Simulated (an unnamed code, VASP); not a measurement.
Sc2NF2: VASP beside the unnamed code

```xyz
5
Lattice="3.1727 0.0000 0.0000 -1.5864 2.7477 0.0000 0.0000 0.0000 34.0000" Properties=species:S:1:pos:R:3 pbc="T T T"
Sc    0.0000    1.8318   18.2228
Sc    1.5864    0.9159   15.7772
N     0.0000    0.0000   17.0000
F     1.5864    0.9159   19.4215
F     0.0000    1.8318   14.5785
```

The cell was built by a generator and needn't be a form met in nature.

Alike in both runs: functional PBE; dispersion D3(BJ); k mesh 15 × 15 × 1; occupations gaussian, width 0.1 eV; no spin polarisation.

The unnamed code relaxed the structure, and its values are those at the end. VASP's run is a single point on that final structure, the one shown.

|  | VASP | unnamed code |
| --- | --- | --- |
| version | VASP 6.6.1 | unnamed code |
| potentials or method | VASP PAW PBE potentials, release 64 (Sc_sv, N, F) | scalar-relativistic, plane waves, PAW |
| plane-wave cutoff (eV) | 520 | 420 |
| valence electrons in the cell | 41 | 41 |

```csv
,VASP,unnamed code,unnamed code less VASP
gap on the k mesh at the Fermi level (eV),none,none,-
rms of the force components (eV/Å),0.021,0.000,-0.0211
"work function, face that differs most (eV)",3.82,3.78,-0.037
```

A gap of «none» marks a metal or a gap that the smearing closes.

Caveats: an odd number of electrons without spin polarisation forces a metal; a magnetic or distorted state may lie lower.
